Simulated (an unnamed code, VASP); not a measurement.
# WSeS (WSSe monolayer): VASP beside the unnamed code, part 2 of 2

One calculation is typed for both programs; each brings its own data sets and cutoff. How far apart do they land?

VASP 6.6.1 and the unnamed code.

So far: The structure; VASP: band structure, PBE; the unnamed code: band structure, PBE.

## Step 4: Comparison

Known differences besides the PAW data sets themselves: the data sets hold 36 valence electrons in the unnamed code (default PAW (the set named soft_2) files) and 26 in VASP; the cutoff is 420 eV in the unnamed code and 340 eV in VASP. Total energies have different zeros and are not compared.

Both answers:

| quantity | unnamed code | VASP | difference |
| --- | --- | --- | --- |
| gap over the path points (eV) | 1.689 | 1.686 | +0.003 |

Forces (eV/Å; atoms numbered as in POSCAR):

| atom | unnamed code x, y, z | VASP x, y, z |
| --- | --- | --- |
| W1 | 0.000, 0.000, -0.016 | 0.000, 0.000, -0.010 |
| S2 | 0.000, 0.000, 0.063 | 0.000, 0.000, 0.084 |
| Se3 | 0.000, 0.000, -0.047 | 0.000, 0.000, -0.074 |

Levels at points of the path, from each program's valence-band top (eV; 4 filled, then empty):

| k (reciprocal lattice) | unnamed code | VASP |
| --- | --- | --- |
| 0.000 0.000 0.000 | -2.18 -1.28 -1.28 -0.06 2.91 2.91 3.15 | -2.18 -1.28 -1.28 -0.06 2.90 2.90 3.15 |
| 0.136 0.000 0.000 | -2.52 -1.60 -1.33 -0.22 2.35 2.73 2.83 | -2.52 -1.61 -1.33 -0.22 2.35 2.73 2.83 |
| 0.318 0.000 0.000 | -2.85 -1.90 -1.38 -1.08 2.25 2.43 3.44 | -2.85 -1.90 -1.38 -1.08 2.24 2.43 3.43 |
| 0.500 0.000 0.000 | -3.21 -2.10 -1.03 -0.90 2.61 2.96 3.84 | -3.21 -2.10 -1.03 -0.90 2.61 2.96 3.83 |
| 0.470 0.061 0.000 | -3.24 -2.09 -1.48 -0.64 2.59 3.00 3.92 | -3.24 -2.09 -1.48 -0.64 2.58 3.00 3.92 |
| 0.409 0.182 0.000 | -3.34 -2.87 -2.12 -0.33 2.25 3.28 3.58 | -3.34 -2.87 -2.12 -0.33 2.25 3.27 3.57 |
| 0.348 0.303 0.000 | -3.77 -3.24 -2.29 -0.03 1.73 3.13 3.73 | -3.77 -3.24 -2.28 -0.03 1.72 3.13 3.73 |
| 0.333 0.333 0.000 | -3.78 -3.23 -2.30 0.00 1.69 3.12 3.76 | -3.78 -3.23 -2.30 0.00 1.69 3.12 3.75 |
| 0.303 0.303 0.000 | -3.75 -3.27 -2.23 -0.11 1.83 3.15 3.63 | -3.74 -3.28 -2.23 -0.11 1.83 3.15 3.63 |
| 0.182 0.182 0.000 | -3.37 -2.21 -1.47 -0.71 1.84 2.65 2.99 | -3.37 -2.22 -1.47 -0.72 1.84 2.65 2.98 |

The forces differ by 12 meV/Å r.m.s., which is 31.1 % of the r.m.s. force of 0.04 eV/Å (both taken over all components). Among the levels compared (up to four filled and three empty ones at each point), filled levels agree within 4 meV and empty ones within 7 meV.

## Step 5: VASP: single point, PBE

A single point gives forces, pressure and levels at one fixed geometry, so differences don't come from the geometry; what else differs is listed under the comparison. The cell compared in this pair holds 164.91 Å³, against 100.78 Å³ for the pair before.

INCAR

```
SYSTEM = WSeS
PREC = Accurate
ENCUT = 340
EDIFF = 1E-08
NELM = 100
ISMEAR = 0
SIGMA = 0.01
LREAL = .FALSE.
ALGO = Normal
GGA = PE
NBANDS = 19
LASPH = .TRUE.
LORBIT = 11
LWAVE = .TRUE.
LCHARG = .FALSE.
KPAR = 8
```

POSCAR

```
WSeS
1.0
    3.2525000000      0.0000000000      0.0000000000
   -1.6262500000      2.8167476258      0.0000000000
    0.0000000000      0.0000000000     18.0000000000
W S Se
1 1 1
Direct
    0.3333333333      0.6666666667      0.5032840968
    0.6666666667      0.3333333333      0.5884637034
    0.6666666667      0.3333333333      0.4082521999
```

KPOINTS

```
Automatic mesh
0
Gamma
9 9 1
0 0 0
```

Potentials, in the order of the species: W_sv_GW, S_GW and Se_GW (PBE family, release 64).

Started as:

```
mpirun -np 8 vasp_std
```

Numbers of over 12 decimals in the logs are rounded to 6 here.

What it wrote:

```text
[banner, memory and clock lines left out]
running    8 mpi-ranks, on    1 nodes
[...]
[... a notice as in an earlier step ...]

 LDA part: xc-table for (Slater+PW92), standard interpolation
 POSCAR, INCAR and KPOINTS ok, starting setup
[...]
entering main loop
       N       E                     dE             d eps       ncg     rms          rms(c)
DAV:   1     0.177646659497E+03    0.17765E+03   -0.11186E+04   616   0.796E+02
DAV:   2    -0.145099478170E+02   -0.19216E+03   -0.18980E+03   672   0.244E+02
DAV:   3    -0.270270414974E+02   -0.12517E+02   -0.12468E+02   696   0.675E+01
DAV:   4    -0.272155834517E+02   -0.18854E+00   -0.18793E+00   693   0.783E+00
[...]
DAV:  24    -0.246690732807E+02   -0.18827E-06   -0.52109E-09   500   0.218E-04    0.165E-04
DAV:  25    -0.246690733104E+02   -0.29700E-07   -0.61738E-10   418   0.892E-05    0.104E-04
DAV:  26    -0.246690733168E+02   -0.63214E-08   -0.17862E-10   375   0.468E-05
   1 F= -.24669073E+02 E0= -.24669073E+02  d E =-.823541E-81
 writing wavefunctions
```

Hardware: 8 MPI ranks of AMD EPYC 7R43 (Zen 3), shared host.

From OUTCAR (step 5):

```text
  Total       -0.5029875     -0.5029875     -0.3765870      0.0000000      0.0000000      0.0000000
  in kB       -4.8868616     -4.8868616     -3.6587961      0.0000000      0.0000000      0.0000000
  external PRESSURE =      -4.4775064 kB  Pullay stress =       0.0000000 kB

 POSITION                                       TOTAL-FORCE (eV/Angst)
 -----------------------------------------------------------------------------------
     -0.00000      1.87783      9.05911        -0.000000      0.000000     -0.010810
      1.62625      0.93892     10.59235        -0.000000      0.000000      0.084019
      1.62625      0.93892      7.34854         0.000000     -0.000000     -0.073209
 -----------------------------------------------------------------------------------
    total drift:                                0.000001     -0.000001      0.001831

  FREE ENERGIE OF THE ION-ELECTRON SYSTEM (eV)
  ---------------------------------------------------
  free  energy   TOTEN  =       -24.6690733168 eV

  energy  without entropy=      -24.6690733168  energy(sigma->0) =      -24.66907332

[... 1 part as in an earlier step ...]

[... 2 further parts left out ...]
[key lines of the parts left out:]
E-fermi :  -1.1049
```

## Step 6: unnamed code: single point, PBE

The same cell, functional, mesh and smearing now go to the unnamed code, which takes its cutoff from its data sets.

input.yaml

```yaml
crystal:
  lattice:
    - [3.2525, 0.0, 0.0]
    - [-1.62625, 2.8167476258, 0.0]
    - [0.0, 0.0, 18.0]
  atoms:
    - { symbol: W, position: [0.3333333333, 0.6666666667, 0.5032840968] }
    - { symbol: S, position: [0.6666666667, 0.3333333333, 0.5884637034] }
    - { symbol: Se, position: [0.6666666667, 0.3333333333, 0.4082521999] }
hamiltonian:
  xc: pbe
  pseudopotentials: { kind: paw }
kpoints:
  mp_grid: { grid: [9, 9, 1] }
scf:
  occupations: { method: gaussian, width: 0.01 }
  n_extra_bands: 4
output:
  forces: true
  eigenvalues: true
```

Started as:

```
dft run input.yaml --threads 2 --pin off --max-ram 4608MiB --backend cpu --events-out ev --progress --plain --runs-dir out
```

What it wrote:

```text
[...]
Crystal: 3 atoms, lattice volume = 164.906 Å³
Basis set: ecut = 420 eV, 3277 PW (Γ), exchange–correlation on 48×48×250 points (8 copies of the dense FFT grid, shifted against one another)
Bands: 22, of which v1, the nominal top of the filled ones, is band 18 counted from 1 (17 counted from 0)
Symmetry: 6 space group operations
[...]
k-points: 12 of 81 (time reversal used)
[...]
max |Σ_I F_I| component: 6.41e-6 eV/Å
--- Band table (eV; the first three rows and the last of 12) ---
  k-point 0: bands = [... 14 lower, -1.6261, -0.7152, -0.7152, 0.5155, 3.4722, 3.4722, 3.7119, 3.7119]
  k-point 1: bands = [... 14 lower, -1.9450, -0.9567, -0.7348, 0.4184, 3.0931, 3.3132, 3.4710, 3.8359]
  k-point 2: bands = [... 14 lower, -1.9599, -1.1256, -1.0263, -0.0638, 2.6303, 3.1226, 3.4951, 4.4457]
  k-point 11: bands = [... 14 lower, -3.2192, -2.6671, -1.7362, 0.5635, 2.2530, 3.6836, 4.3222, 5.7533]
[key lines of the parts left out:]
SCF converged after 8 iterations
Free energy (F): -16758.019127 eV
Fermi energy:    1.408250 eV
```

The job ended after 3.5 s (2 threads of Arm Neoverse N1, shared host; peak memory 0.37 GiB).

## Step 7: Side by side

The two programs side by side:

| quantity | unnamed code | VASP | difference |
| --- | --- | --- | --- |
| gap on the k mesh (eV) | 1.690 | 1.687 | +0.003 |

Forces (eV/Å; atoms numbered as in POSCAR):

| atom | unnamed code x, y, z | VASP x, y, z |
| --- | --- | --- |
| W1 | 0.000, 0.000, -0.019 | 0.000, 0.000, -0.011 |
| S2 | 0.000, 0.000, 0.064 | 0.000, 0.000, 0.084 |
| Se3 | 0.000, 0.000, -0.045 | 0.000, 0.000, -0.073 |

The forces differ by 12 meV/Å r.m.s., which is 32.1 % of the r.m.s. force of 0.04 eV/Å (both taken over all components).

## Step 8: What came out

```
difference in gap over the path points (band structure, PBE) : 0.0032 eV
r.m.s. force difference (band structure, PBE)                : 12 meV/Å
r.m.s. force difference (single point, PBE)                  : 12 meV/Å
```

The r.m.s. force difference is 12 meV/Å (single point, PBE), at about the 12 meV/Å picked in this series as the mark of a large difference. Differences of this kind measure data sets and numerical settings, not the functional's error against experiment.

[Lines on the potential files, build, host, timing and source positions are cut from VASP's logs without a mark.]

[Logs are printed without paths, hosts, clocks, repeated set-up lines and the standing remarks that a program may print on its own settings, such as how far it seeks lower states.]

[Hosts, paths, dates, database ids (printed as entryN), source tags and the programs' standing remarks are cut or masked in the printed files.]
